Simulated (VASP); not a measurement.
# NaLiCl2 (P-4m2) in VASP: further runs

Runs on NaLiCl2. Level: PBE. Tasks: single point, relaxation of the atoms.

Everything below comes from runs of VASP 6.6.1. Logs are shortened: lines on timing, memory, paths and dates and some standing lists are left out, and cuts for length are marked.

## Step 1: The crystal as given

Symmetry: P-4m2, No. 115, tetragonal system. Conventional cell: a = 4.124 Å, b = 4.124 Å, c = 5.974 Å, α = 90.00°, β = 90.00°, γ = 90.00°. Li (site symmetry -4m2) has 4 Cl at 2.43 Å as nearest neighbours. Around Na (site symmetry -4m2) lie 4 Cl at 2.68 Å. Cl (site symmetry 2mm) is surrounded by 2 Li at 2.43 Å and 2 Na at 2.68 Å.

The cell was built by a generator and needn't be a form met in nature.

## Step 2: Single point, PBE (strain hydro of -0.005, ions relaxed)

The input, INCAR:

```
SYSTEM = NaLiCl2
ALGO = Normal
EDIFF = 1E-7
ENCUT = 520
GGA = PE
ISIF = 2
ISMEAR = 0
LASPH = .TRUE.
LCHARG = .FALSE.
LREAL = .FALSE.
LWAVE = .FALSE.
NBANDS = 20
NELM = 80
PREC = Accurate
SIGMA = 0.01
```

The input, KPOINTS:

```
k-points
0
G
  4 4 4
  0 0 0
```

The input, POSCAR:

```
NaLiCl2
1.0
    4.1033117957      0.0000000000      0.0000000000
    0.0000000000      4.1033117957      0.0000000000
    0.0000000000      0.0000000000      5.9441778373
Li Na Cl
1 1 2
Direct
    0.0000000000      0.0000000000      0.0000000000
    0.5000000000      0.5000000000      0.5000000000
    0.0000000000      0.5000000000      0.2140876614
    0.5000000000      0.0000000000      0.7859123386
```

Potentials or basis: VASP PAW PBE potentials, release 64 (Li_sv, Na_pv, Cl).

Command:

```console
$ cat potpaw_PBE.64/Li_sv/POTCAR potpaw_PBE.64/Na_pv/POTCAR potpaw_PBE.64/Cl/POTCAR > POTCAR
$ mpirun -np 1 vasp_std > vasp.out
```

OUTCAR:

```text
SYSTEM = NaLiCl2
   EDIFF = 1E-7
   ENCUT = 520
   GGA = PE
   ISIF = 2
   ISMEAR = 0
   LASPH = .TRUE.
   LREAL = .FALSE.
   NELM = 80
   PREC = Accurate

 ion  position               nearest neighbor table
   1  0.000  0.000  0.000-   3 2.41   4 2.41   3 2.41   4 2.41
   2  0.500  0.500  0.500-   3 2.66   4 2.66   4 2.66   3 2.66
   3  0.000  0.500  0.214-   1 2.41   1 2.41   2 2.66   2 2.66
   4  0.500  0.000  0.786-   1 2.41   1 2.41   2 2.66   2 2.66

  LATTYP: Found a simple tetragonal cell.
 ALAT       =     4.1033117957
 C/A-ratio  =     1.4486293349

  Lattice vectors:

 A1 = (   4.1033117957,   0.0000000000,   0.0000000000)
 A2 = (   0.0000000000,   4.1033117957,   0.0000000000)
 A3 = (   0.0000000000,   0.0000000000,   5.9441778373)

Analysis of symmetry for initial positions (statically):
=====================================================================
 Subroutine PRICEL returns:
 Original cell was already a primitive cell.

 Routine SETGRP: Setting up the symmetry group for a
 simple tetragonal supercell.

 Subroutine GETGRP returns: Found  8 space group operations
 (whereof  8 operations were pure point group operations)
 out of a pool of 16 trial point group operations.

The static configuration has the point symmetry D_2d.

Analysis of symmetry for dynamics (positions and initial velocities):
=====================================================================
 Subroutine PRICEL returns:
 Original cell was already a primitive cell.

 Routine SETGRP: Setting up the symmetry group for a
 simple tetragonal supercell.

 Subroutine GETGRP returns: Found  8 space group operations
 (whereof  8 operations were pure point group operations)
 out of a pool of 16 trial point group operations.

The dynamic configuration has the point symmetry D_2d.

 Subroutine INISYM returns: Found  8 space group operations
 (whereof  8 operations are pure point group operations),
 and found     1 'primitive' translations

----------------------------------------------------------------------------------------

                                     Primitive cell

  volume of cell :     100.0831

  direct lattice vectors                    reciprocal lattice vectors
     4.103311796  0.000000000  0.000000000     0.243705585  0.000000000  0.000000000
[... 82 lines left out ...]
   NELM   =     80;   NELMIN=  2; NELMDL= -5     # of ELM steps
   EDIFF  = 0.1E-06   stopping-criterion for ELM
   LREAL  =      F    real-space projection
   EDIFFG = 0.1E-05   stopping-criterion for IOM
   NSW    =      0    number of steps for IOM
   IBRION =     -1    ionic relax: 0-MD 1-quasi-New 2-CG
   NFREE  =      0    steps in history (QN), initial steepest desc. (CG)
   ISIF   =      2    stress and relaxation
   ISYM   =      2    0-nonsym 1-usesym 2-fastsym
   POTIM  = 0.5000    time-step for ionic-motion
   TEBEG  =    0.0;   TEEND  =   0.0 temperature during run
   PSTRESS=    0.0 pullay stress
   NELECT =      24.0000    total number of electrons
   NUPDOWN=      -1.0000    fix difference up-down
   EMIN   =  10.00;   EMAX   =-10.00  energy-range for DOS
   EFERMI =   0.00;   METHOD = LEGACY
   ISMEAR =     0;   SIGMA  =   0.01  broadening in eV -4-tet -1-fermi 0-gaus
   EFERMI_NEDOS =   21; number of points for ismear=-14 and -15
   IALGO  =     38    algorithm
   IMIX   =      4    mixing-type and parameters
     AMIX     =   0.40;   BMIX     =  1.00
     AMIX_MAG =   1.60;   BMIX_MAG =  1.00
  volume/ion in A,a.u.               =      25.02       168.85
  Fermi-wavevector in a.u.,A,eV,Ry     =   1.017087  1.922017 14.074777  1.034467
  Thomas-Fermi vector in A             =   2.150468
   LORBIT       =      0    0 simple, 1 ext, 2 COOP (PROOUT), +10 PAW based schemes
   GGA     = PE    functional components
   LHFCALC =     F    Hartree Fock is set to
   AEXX    =    0.0000 exact exchange contribution
   IVDW    =     0    specifies the selected vdW correction
   LEPSILON=     F    determine dielectric tensor
   LRPA    =     F    only Hartree local field effects (RPA)
 non-spin polarized calculation
 Gauss-broadening in eV      SIGMA  =   0.01
  energy-cutoff  :      520.00
  volume of cell :      100.08
 maximum number of plane-waves:      2727
 NGX is ok and might be reduce to    32
   NGX = 15   NGY = 15   NGZ = 23

 number of electron      24.0000011 magnetization

 Free energy of the ion-electron system (eV)
  ---------------------------------------------------
  ext. energy  EPLUGINS =         0.00000000
  ---------------------------------------------------
  free energy    TOTEN  =       -14.01580760 eV

  energy without entropy =      -14.01580760  energy(sigma->0) =      -14.01580760

 E-fermi :  -1.7336     XC(G=0):  -7.2165

 val. band max:       -1.8111837655   @ k =   0.0000   0.0000   0.0000
 cond. band min:       3.3770515451   @ k =   0.0000   0.0000   0.0000
 fundamental gap:      5.1882353106
 Fermi energy:        -1.7335716395

 k-point     1 :       0.0000    0.0000    0.0000
  band No.  band energies     occupation
      1     -44.7956      2.00000
      2     -22.5816      2.00000
      3     -22.5816      2.00000
      4     -22.5638      2.00000
      5     -14.2564      2.00000
      6     -13.9620      2.00000
[... 403 lines left out ...]
     19       9.0414      0.00000
     20       9.6144      0.00000

------------------------ aborting loop because EDIFF is reached ----------------------------------------

  FORCE on cell =-STRESS in cart. coord.  units (eV):
  Direction    XX          YY          ZZ          XY          YZ          ZX
  --------------------------------------------------------------------------------------
  -------------------------------------------------------------------------------------
  Total        0.1680377      0.1680377      0.1777985      0.0000000      0.0000000     -0.0000000
  in kB        2.6900267      2.6900267      2.8462821      0.0000000      0.0000000     -0.0000000
  external PRESSURE =       2.7421119 kB  Pullay stress =       0.0000000 kB

 VOLUME and BASIS-vectors are now :
 -----------------------------------------------------------------------------
  energy-cutoff  :      520.00
  volume of cell :      100.08
      direct lattice vectors                 reciprocal lattice vectors
     4.103311796  0.000000000  0.000000000     0.243705585  0.000000000  0.000000000
     0.000000000  4.103311796  0.000000000     0.000000000  0.243705585  0.000000000
     0.000000000  0.000000000  5.944177837     0.000000000  0.000000000  0.168231844

 POSITION                                       TOTAL-FORCE (eV/Angst)
 -----------------------------------------------------------------------------------
      0.00000      0.00000      0.00000         0.000000      0.000000     -0.000000
      2.05166      2.05166      2.97209         0.000000      0.000000     -0.000000
      0.00000      2.05166      1.27258        -0.000000      0.000000     -0.005249
      2.05166      0.00000      4.67160         0.000000      0.000000      0.005249
 -----------------------------------------------------------------------------------
    total drift:                                0.000000      0.000000     -0.000000

  FREE ENERGIE OF THE ION-ELECTRON SYSTEM (eV)
  ---------------------------------------------------
  free  energy   TOTEN  =       -14.0158075978 eV

  energy  without entropy=      -14.0158075978  energy(sigma->0) =      -14.01580760
```

OSZICAR:

```text
N       E                     dE             d eps       ncg     rms          rms(c)
DAV:   1     0.192142855454E+03    0.19214E+03   -0.10543E+04   720   0.114E+03
DAV:   2     0.520494726147E+01   -0.18694E+03   -0.17754E+03   828   0.268E+02
DAV:   3    -0.136073681249E+02   -0.18812E+02   -0.18711E+02   832   0.919E+01
DAV:   4    -0.144755036657E+02   -0.86814E+00   -0.86482E+00  1296   0.187E+01
DAV:   5    -0.144858477085E+02   -0.10344E-01   -0.10336E-01   904   0.186E+00    0.329E+00
DAV:   6    -0.140211979454E+02    0.46465E+00   -0.82861E-01   860   0.422E+00    0.246E+00
DAV:   7    -0.139886981689E+02    0.32500E-01   -0.23932E-01  1004   0.225E+00    0.162E+00
DAV:   8    -0.140131002264E+02   -0.24402E-01   -0.32233E-02   776   0.121E+00    0.337E-01
DAV:   9    -0.140136411881E+02   -0.54096E-03   -0.14697E-03   984   0.233E-01    0.173E-01
DAV:  10    -0.140157643746E+02   -0.21232E-02   -0.25096E-03   772   0.266E-01    0.695E-02
DAV:  11    -0.140157895325E+02   -0.25158E-04   -0.60048E-05   932   0.538E-02    0.263E-02
DAV:  12    -0.140157950971E+02   -0.55646E-05   -0.15613E-05   864   0.252E-02    0.535E-03
DAV:  13    -0.140158063879E+02   -0.11291E-04   -0.13055E-05   820   0.204E-02    0.217E-03
DAV:  14    -0.140158073727E+02   -0.98479E-06   -0.14601E-06   864   0.715E-03    0.451E-03
DAV:  15    -0.140158075204E+02   -0.14765E-06   -0.21366E-07   828   0.294E-03    0.185E-03
DAV:  16    -0.140158075978E+02   -0.77467E-07   -0.45430E-08   696   0.126E-03
   1 F= -.14015808E+02 E0= -.14015808E+02  d E =-.121879E-29
```

It took 13 s on 1 thread of Intel Xeon 6975P-C (Granite Rapids), shared host; peak memory 0.21 GiB.

What came out:

```yaml
Free_energy: -14.0158 eV
Largest_force: 0.005 eV/Å
Band_gap_on_the_k_mesh: 5.19 eV, direct
```

Forces on the atoms (eV/Å):
```
Li   0.000  0.000  0.000
Na   0.000  0.000  0.000
Cl   0.000  0.000 -0.005
Cl   0.000  0.000  0.005
```

Caveat: the cutoff is under 1.25 times the usual one of these potentials, so pressure, stress and relaxed cells hold a basis-set (Pulay) error.

(Part 1 of 2 ends here.)
